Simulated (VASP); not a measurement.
**Band-edge properties of Pb2C**

Aim: the gap of Pb2C, the masses at its band edges and their response to strain. The cell is generated by rule, not measured, and may not be a known phase.

Method: PBEsol; plane waves and PAW (C, Pb_d), in the first sound run; inputs show where later runs differ, in VASP 6.6.1.

The structure was built from a prototype and need not be the compound's stable phase.

### 1. The structure

The structure is cubic, space group Fm-3m (No. 225). Conventional cell: a = 5.352 Å, b = 5.352 Å, c = 5.352 Å, α = 90.00°, β = 90.00°, γ = 90.00°. Nearest to C lie 8 Pb at 2.32 Å. Pb has 4 C at 2.32 Å nearest. Farther neighbours are not listed.

### 2. Relaxation of the atoms

The cell is kept as given; the atoms are relaxed first, so that no residual force shifts the band edges.

Input file INCAR:

```
SYSTEM = Pb2C
PREC = Accurate
ENCUT = 520
EDIFF = 1E-06
NELM = 100
ISMEAR = 0
SIGMA = 0.02
LREAL = .FALSE.
ALGO = Normal
GGA = PS
NBANDS = 22
LORBIT = 11
LWAVE = .FALSE.
LCHARG = .FALSE.
KPAR = 4
IBRION = 2
NSW = 40
ISIF = 2
EDIFFG = -0.005
```

Input file POSCAR:

```
Pb2C
1.0
    0.0000000000      2.6760200000      2.6760200000
    2.6760200000      0.0000000000      2.6760200000
    2.6760200000      2.6760200000      0.0000000000
C Pb
1 2
Direct
    0.0000000000      0.0000000000      0.0000000000
    0.2500000000      0.2500000000      0.2500000000
    0.7500000000      0.7500000000      0.7500000000
```

Input file KPOINTS:

```
Automatic mesh
0
Gamma
10 10 10
0 0 0
```

The projector-augmented-wave data sets are C and Pb_d (PBE family, release 64).

On the command line:

```sh
$ mpirun -np 4 vasp_std
```

The program printed:

```text
[banner, memory and clock lines left out]
running    4 mpi-ranks, on    1 nodes
 distrk:  each k-point on    1 cores,    4 groups
 distr:  one band on    1 cores,    1 groups

 POSCAR found type information on POSCAR C Pb
 POSCAR found :  2 types and       3 ions
|                                                                             |
|               ----> ADVICE to this user running VASP <----                  |
|                                                                             |
|     You enforced a specific xc type in the INCAR file but a different       |
|     [... a line on the potential file left out ...]
|     I HOPE YOU KNOW WHAT YOU ARE DOING!                                     |
|                                                                             |

 LDA part: xc-table for (Slater+PW92), standard interpolation
 POSCAR, INCAR and KPOINTS ok, starting setup
 FFT: planning ... GRIDC
 FFT: planning ... GRID_SOFT
 FFT: planning ... GRID
 WAVECAR not read
 entering main loop
       N       E                     dE             d eps       ncg     rms          rms(c)
DAV:   1     0.342147345586E+03    0.34215E+03   -0.16433E+04  2104   0.215E+03
DAV:   2     0.197005829135E+02   -0.32245E+03   -0.31197E+03  2092   0.474E+02
DAV:   3    -0.694801009402E+01   -0.26649E+02   -0.25206E+02  2594   0.161E+02
DAV:   4    -0.789102051657E+01   -0.94301E+00   -0.93787E+00  2564   0.293E+01
DAV:   5    -0.792417498404E+01   -0.33154E-01   -0.33150E-01  2846   0.499E+00    0.768E+00
DAV:   6    -0.579105868031E+01    0.21331E+01   -0.52725E+00  3036   0.337E+01    0.225E+00
DAV:   7    -0.575908836824E+01    0.31970E-01   -0.85758E-01  2412   0.634E+00    0.153E+00
DAV:   8    -0.572324095365E+01    0.35847E-01   -0.15659E-01  3242   0.290E+00    0.477E-01
DAV:   9    -0.571311054222E+01    0.10130E-01   -0.14659E-02  3324   0.169E+00    0.143E-01
DAV:  10    -0.571300205837E+01    0.10848E-03   -0.44270E-03  3090   0.407E-01    0.268E-02
DAV:  11    -0.571300962240E+01   -0.75640E-05   -0.18469E-04  2520   0.107E-01    0.259E-02
DAV:  12    -0.571300362166E+01    0.60007E-05   -0.93281E-06  2772   0.237E-02    0.118E-02
DAV:  14    -0.571299987003E+01    0.21681E-06   -0.57090E-07  1540   0.635E-03
   1 F= -.57129999E+01 E0= -.57128108E+01  d E =-.571300E+01
 curvature:   0.00 expect dE= 0.000E+00 dE for cont linesearch  0.000E+00
 trial: gam= 0.00000 g(F)=  0.446E-48 g(S)=  0.000E+00 ort = 0.000E+00 (trialstep = 0.100E+01)
 search vector abs. value=  0.100E-09
 reached required accuracy - stopping structural energy minimisation
```

The job ended after 8.4 s (4 MPI ranks of AMD EPYC 9R45, shared host; peak memory 0.6 GiB; 29 s of CPU time).

The logs omit lines about the potential files and the build; timing stands in the text.

From OUTCAR (step 2):

```text
ion  position               nearest neighbor table
   1  0.000  0.000  0.000-   2 2.32   3 2.32   3 2.32   3 2.32   3 2.32   2 2.32   2 2.32   2 2.32

  LATTYP: Found a face centered cubic cell.
 ALAT       =     5.3520400000

 Subroutine GETGRP returns: Found 48 space group operations
 (whereof 48 operations were pure point group operations)

The static configuration has the point symmetry O_h .

 Found     47 irreducible k-points:

   k-points           NKPTS =     47   k-points in BZ     NKDIM =     47   number of bands    NBANDS=     22

   dimension x,y,z NGX =    28 NGY =   28 NGZ =   28
   dimension x,y,z NGXF=    56 NGYF=   56 NGZF=   56

   ENCUT  =  520.0 eV  38.22 Ry    6.18 a.u.   7.04  7.04  7.04*2*pi/ulx,y,z

   NELECT =      32.0000    total number of electrons

 k-points in reciprocal lattice and weights: Automatic mesh
   0.00000000  0.00000000  0.00000000       0.001
   0.10000000  0.00000000  0.00000000       0.008
   0.20000000  0.00000000  0.00000000       0.008
   0.30000000  0.00000000  0.00000000       0.008
   0.40000000  0.00000000  0.00000000       0.008
   0.50000000  0.00000000  0.00000000       0.004
   0.10000000  0.10000000  0.00000000       0.006
   0.20000000  0.10000000  0.00000000       0.024
   0.30000000  0.10000000  0.00000000       0.024
[...]
-0.30000000  0.40000000  0.20000000       0.024
  -0.30000000  0.50000000  0.20000000       0.012

 average (electrostatic) potential at core
       1 -39.9864       2 -82.3065       3 -82.3065

 E-fermi :  16.2293

 k-point     1 :       0.0000    0.0000    0.0000
  band No.  band energies     occupation
    ...
     15      13.2846      2.00000
     16      14.7634      2.00000
     17      14.7634      2.00000
     18      14.7634      2.00000
     19      16.0712      2.00000
     20      22.3251      0.00000
     21      22.3251      0.00000
     22      22.3251      0.00000

 k-point     2 :       0.1000    0.0000    0.0000
  band No.  band energies     occupation
    ...
     14      12.9468      2.00000
     15      12.9468      2.00000
     16      14.4437      2.00000
     17      15.2502      2.00000
     18      15.2502      2.00000
     19      18.0007      0.00000
     20      21.7983      0.00000
     21      22.0916      0.00000
     22      22.0916      0.00000

 k-point     3 :       0.2000    0.0000    0.0000
  band No.  band energies     occupation
    ...
     14      12.4519      2.00000
     15      12.4519      2.00000
     16      15.1993      2.00000
     17      16.0801      2.00000
     18      16.0801      2.00000
     19      18.9998      0.00000
     20      21.7827      0.00000
     21      21.7827      0.00000
     22      22.7613      0.00000

  Total       33.8983925     33.8983925     33.8983925      0.0000000      0.0000000      0.0000000
  in kB     1417.0710485   1417.0710485   1417.0710485      0.0000000      0.0000000      0.0000000
  external PRESSURE =    1417.0710485 kB  Pullay stress =       0.0000000 kB

  energy-cutoff  :      520.00
  volume of cell :       38.33
      direct lattice vectors                 reciprocal lattice vectors
     0.000000000  2.676020000  2.676020000    -0.186844642  0.186844642  0.186844642
     2.676020000  0.000000000  2.676020000     0.186844642 -0.186844642  0.186844642
     2.676020000  2.676020000  0.000000000     0.186844642  0.186844642 -0.186844642

 POSITION                                       TOTAL-FORCE (eV/Angst)
 -----------------------------------------------------------------------------------
      0.00000      0.00000      0.00000         0.000000     -0.000000      0.000000
      1.33801      1.33801      1.33801        -0.000000      0.000000     -0.000000
      4.01403      4.01403      4.01403         0.000000      0.000000      0.000000
 -----------------------------------------------------------------------------------
    total drift:                                0.000000      0.000000      0.000000

  FREE ENERGIE OF THE ION-ELECTRON SYSTEM (eV)
  ---------------------------------------------------
  free  energy   TOTEN  =        -5.7129998700 eV

  energy  without entropy=       -5.7126216512  energy(sigma->0) =       -5.71281076

 reached required accuracy - stopping structural energy minimisation

 total charge
# of ion       s       p       d       tot
------------------------------------------
    1        1.042   1.388   0.000   2.431
    2        1.415   1.255   9.995  12.665
    3        1.415   1.255   9.995  12.665
--------------------------------------------------
tot          3.872   3.898  19.990  27.760

[... 3 further parts left out ...]
```

The PAW data sets were made with PBE, which is usual practice but a small mismatch for other functionals. The run keeps the 48 symmetry operations of its start, so it cannot find a distortion of lower symmetry.

The forces vanish from the start, and no atom moves.

This step gave:

```yaml
scf_cycles: 14
electrons: 32
bands: 22
irreducible_k_points: 47
symmetry_operations: 48
free_energy_toten: -5.713 eV
energy_at_zero_smearing: -5.713 eV
fermi_energy: 16.23 eV
pressure: 141.7 GPa
metallic: yes
```

### 3. Bands on a dense mesh

A dense even mesh and a path are solved together, since either alone can miss a band edge.

INCAR, as its differences from that of step 2:

```diff
@@ -10,3 +10,3 @@
 GGA = PS
-NBANDS = 22
+NBANDS = 29
 LORBIT = 11
@@ -15,5 +15,2 @@
 KPAR = 4
-IBRION = 2
-NSW = 40
 ISIF = 2
-EDIFFG = -0.005
```

POSCAR is that of step 2.

Input file KPOINTS:

```
Automatic mesh
0
Gamma
12 12 12
0 0 0
```

Input file KPOINTS_OPT:

```
Line mode
24
Line-mode
Reciprocal
  0.00000000   0.00000000   0.00000000 GAMMA
  0.50000000   0.00000000   0.50000000 X

  0.50000000   0.00000000   0.50000000 X
  0.50000000   0.25000000   0.75000000 W

  0.50000000   0.25000000   0.75000000 W
  0.37500000   0.37500000   0.75000000 K

  0.37500000   0.37500000   0.75000000 K
  0.00000000   0.00000000   0.00000000 GAMMA

  0.00000000   0.00000000   0.00000000 GAMMA
  0.50000000   0.50000000   0.50000000 L

  0.50000000   0.50000000   0.50000000 L
  0.62500000   0.25000000   0.62500000 U

  0.62500000   0.25000000   0.62500000 U
  0.50000000   0.25000000   0.75000000 W

  0.50000000   0.25000000   0.75000000 W
  0.50000000   0.50000000   0.50000000 L

  0.50000000   0.50000000   0.50000000 L
  0.37500000   0.37500000   0.75000000 K

  0.62500000   0.25000000   0.62500000 U
  0.50000000   0.00000000   0.50000000 X
```

On the command line:

```sh
$ mpirun -np 4 vasp_std
```

The program printed:

```text
[banner, memory and clock lines left out]
running    4 mpi-ranks, on    1 nodes
 distrk:  each k-point on    1 cores,    4 groups
 distr:  one band on    1 cores,    1 groups

 POSCAR found type information on POSCAR C Pb
 POSCAR found :  2 types and       3 ions
 [... a notice as in an earlier step ...]

 LDA part: xc-table for (Slater+PW92), standard interpolation
 POSCAR, INCAR and KPOINTS ok, starting setup
 FFT: planning ... GRIDC
 FFT: planning ... GRID_SOFT
 FFT: planning ... GRID
 WAVECAR not read
 entering main loop
       N       E                     dE             d eps       ncg     rms          rms(c)
DAV:   1     0.363903489597E+03    0.36390E+03   -0.14930E+04  4410   0.162E+03
DAV:   2     0.272464900315E+02   -0.33666E+03   -0.31573E+03  4234   0.413E+02
DAV:   3    -0.667046284991E+01   -0.33917E+02   -0.32501E+02  4874   0.137E+02
DAV:   4    -0.787170888090E+01   -0.12012E+01   -0.11948E+01  5214   0.260E+01
DAV:   5    -0.791192443000E+01   -0.40216E-01   -0.40207E-01  5571   0.466E+00    0.763E+00
DAV:   6    -0.574948845694E+01    0.21624E+01   -0.22096E+00  6235   0.254E+01    0.228E+00
DAV:   7    -0.570735448139E+01    0.42134E-01   -0.73054E-01  4888   0.443E+00    0.149E+00
DAV:   8    -0.566968685384E+01    0.37668E-01   -0.84035E-02  6457   0.165E+00    0.379E-01
DAV:   9    -0.566310996029E+01    0.65769E-02   -0.45617E-03  6586   0.981E-01    0.972E-02
DAV:  10    -0.566305477241E+01    0.55188E-04   -0.16347E-03  5798   0.206E-01    0.215E-02
DAV:  11    -0.566305933115E+01   -0.45587E-05   -0.69874E-05  5412   0.524E-02    0.122E-02
DAV:  12    -0.566305760243E+01    0.17287E-05   -0.19921E-06  3716   0.145E-02    0.667E-03
DAV:  13    -0.566305608052E+01    0.15219E-05   -0.11771E-06  4559   0.110E-02    0.747E-04
DAV:  14    -0.566305582397E+01    0.25655E-06   -0.57142E-07  2981   0.558E-03
   1 F= -.56630558E+01 E0= -.56629007E+01  d E =-.310305E-03
 Start KPOINTS_OPT (optional k-point list driver)
k-point batch [1-72\240]
       N       E                     dE             ncg
DAV:   1     0.298537637017E+05   -0.45618E+05     4431
DAV:   2     0.598391958209E+04   -0.23870E+05     4209
DAV:   3     0.368075743821E+04   -0.23032E+04     4977
DAV:   4     0.360222746158E+04   -0.78530E+02     5153
DAV:   5     0.359945043613E+04   -0.27770E+01     5846
DAV:   6     0.359936121482E+04   -0.89221E-01     5511
DAV:   7     0.359935978865E+04   -0.14262E-02     5868
DAV:   8     0.359935977472E+04   -0.13927E-04     4420
DAV:   9     0.359935977408E+04   -0.64271E-06     3023
[...]
k-point batch [217-240\240]
       N       E                     dE             ncg
DAV:   1     0.648354496812E+05   -0.20863E+05     1439
DAV:   2     0.566543838018E+05   -0.81811E+04     1400
DAV:   3     0.558470580328E+05   -0.80733E+03     1654
DAV:   4     0.558202119949E+05   -0.26846E+02     1785
DAV:   5     0.558192978627E+05   -0.91413E+00     1934
DAV:   6     0.558192732241E+05   -0.24639E-01     1825
DAV:   7     0.558192728749E+05   -0.34924E-03     1883
DAV:   8     0.558192728706E+05   -0.42749E-05     1482
DAV:   9     0.558192728704E+05   -0.18526E-06      995
```

Elapsed: 42 s, on 4 MPI ranks; peak memory 0.87 GiB.

OUTCAR, selected parts (step 3):

```text
The static configuration has the point symmetry O_h .

 Found     72 irreducible k-points:

   k-points           NKPTS =     72   k-points in BZ     NKDIM =     72   number of bands    NBANDS=     29

   NELECT =      32.0000    total number of electrons

 E-fermi :  16.1601

 k-point     1 :       0.0000    0.0000    0.0000
  band No.  band energies     occupation
    ...
     15      13.2921      2.00000
     16      14.7646      2.00000
     17      14.7646      2.00000
     18      14.7646      2.00000
     19      16.0721      2.00000
     20      22.3234      0.00000
     21      22.3234      0.00000
     22      22.3234      0.00000
     23      24.5959      0.00000
     24      26.8833      0.00000
    ...

 k-point     2 :       0.0833    0.0000    0.0000
  band No.  band energies     occupation
    ...
     14      13.0374      2.00000
     15      13.0374      2.00000
     16      14.4006      2.00000
     17      15.1247      2.00000
     18      15.1247      2.00000
     19      17.6278      0.00000
     20      21.8763      0.00000
     21      22.1523      0.00000
     22      22.1523      0.00000
     23      25.5759      0.00000
    ...

  Total       33.9638590     33.9638590     33.9638590     -0.0000000      0.0000000      0.0000000
  in kB     1419.8077792   1419.8077792   1419.8077792     -0.0000000      0.0000000      0.0000000
  external PRESSURE =    1419.8077792 kB  Pullay stress =       0.0000000 kB

 POSITION                                       TOTAL-FORCE (eV/Angst)
 -----------------------------------------------------------------------------------
      0.00000      0.00000      0.00000         0.000000      0.000000      0.000000
      1.33801      1.33801      1.33801        -0.000000     -0.000000     -0.000000
      4.01403      4.01403      4.01403         0.000000      0.000000      0.000000
 -----------------------------------------------------------------------------------
    total drift:                                0.000000      0.000000      0.000000

  FREE ENERGIE OF THE ION-ELECTRON SYSTEM (eV)
  ---------------------------------------------------
  free  energy   TOTEN  =        -5.6630558240 eV

  energy  without entropy=       -5.6627455185  energy(sigma->0) =       -5.66290067

 total charge
# of ion       s       p       d       tot
------------------------------------------
    1        1.043   1.388   0.000   2.432
    2        1.415   1.256   9.994  12.665
    3        1.415   1.256   9.994  12.665
--------------------------------------------------
tot          3.874   3.900  19.988  27.762

[... 6 parts as in an earlier step ...]

[... 6 further parts left out ...]
```

Numbers from this step:

```
bands                   : 29
irreducible k-points    : 72
free energy (TOTEN)     : -5.663 eV
energy at zero smearing : -5.663 eV
Fermi energy            : 16.16 eV
pressure                : 142.0 GPa
```

The electronic bands at the labelled points (eV, zero at the Fermi level; # counts the bands kept):

```csv
point,#2,#3,#4,#5,#6,#7,#8,#9
Γ,-2.87,-2.87,-2.87,-1.40,-1.40,-1.40,-0.09,6.16
0.52 of the way,-6.14,-6.14,-5.24,-2.26,1.90,1.90,2.04,8.90
X,-7.90,-7.90,-6.15,-2.93,2.43,4.81,4.81,8.41
0.48 of the way,-9.65,-8.50,-3.73,-1.90,1.87,3.28,5.10,8.01
W,-11.23,-9.16,-0.34,-0.34,0.30,0.76,6.08,6.08
0.48 of the way,-11.01,-8.26,-2.47,0.04,0.87,1.88,5.14,6.74
K,-11.12,-6.88,-4.17,-0.05,1.43,3.14,3.95,7.48
0.52 of the way,-8.14,-3.85,-3.25,-1.17,0.04,1.38,3.94,5.38
Γ,-2.87,-2.87,-2.87,-1.40,-1.40,-1.40,-0.09,6.16
0.48 of the way,-5.24,-3.86,-3.86,-0.53,0.20,0.20,2.71,5.62
L,-5.66,-4.36,-4.36,0.75,0.75,1.75,2.23,7.56
0.52 of the way,-8.35,-5.57,-3.52,-0.32,1.71,2.35,4.15,6.29
U,-11.12,-6.88,-4.17,-0.05,1.43,3.14,3.95,7.48
0.52 of the way,-11.01,-8.26,-2.47,0.04,0.87,1.88,5.14,6.74
W,-11.23,-9.16,-0.34,-0.34,0.30,0.76,6.08,6.08
0.48 of the way,-8.71,-6.55,-2.45,-0.85,1.61,2.52,4.34,5.75
L,-5.66,-4.36,-4.36,0.75,0.75,1.75,2.23,7.56
0.48 of the way,-8.06,-5.42,-3.49,-0.42,1.78,2.15,4.34,5.96
K,-11.12,-6.88,-4.17,-0.05,1.43,3.14,3.95,7.48
jump to U,-11.12,-6.88,-4.17,-0.05,1.43,3.14,3.95,7.48
0.48 of the way,-9.60,-7.59,-4.89,-2.13,2.13,4.21,4.48,8.83
X,-7.90,-7.90,-6.15,-2.93,2.43,4.81,4.81,8.41
```

Of the projections kept (C, Pb), the largest for each band there; the rest of the weight can lie on other orbitals:

```csv
point,#2,#3,#4,#5,#6,#7,#8,#9
Γ,C 0.65,C 0.65,C 0.65,Pb 1.00,Pb 1.00,Pb 1.00,Pb 1.00,Pb 0.99
X,Pb 0.72,Pb 0.72,Pb 1.00,Pb 0.67,C 0.77,C 0.55,C 0.55,-
W,Pb 0.91,Pb 0.78,Pb 0.64,Pb 0.64,Pb 0.71,C 0.57,Pb 0.65,Pb 0.65
K,Pb 0.83,Pb 0.68,Pb 0.85,Pb 0.62,C 0.63,Pb 0.59,Pb 0.55,Pb 1.00
Γ,C 0.65,C 0.65,C 0.65,Pb 1.00,Pb 1.00,Pb 1.00,Pb 1.00,Pb 0.99
L,Pb 0.60,Pb 0.51,Pb 0.51,Pb 1.00,Pb 1.00,Pb 0.79,C 0.57,Pb 0.78
```

At 142.0 GPa the cell is away from the equilibrium volume of this level: left free, it would expand.

(Continued in part 2 of 3.)

[Lines on the potential files, build, host, timing and source positions are cut from VASP's logs without a mark.]

[Logs are printed without paths, hosts, clocks, repeated set-up lines and the standing remarks that a program may print on its own settings, such as how far it seeks lower states.]

[Hosts, paths, dates, database ids (printed as entryN), source tags and the programs' standing remarks are cut or masked in the printed files.]

[In band tables of VASP the shares of atoms and orbitals are scaled to a sum of 1 inside the atoms' spheres.]
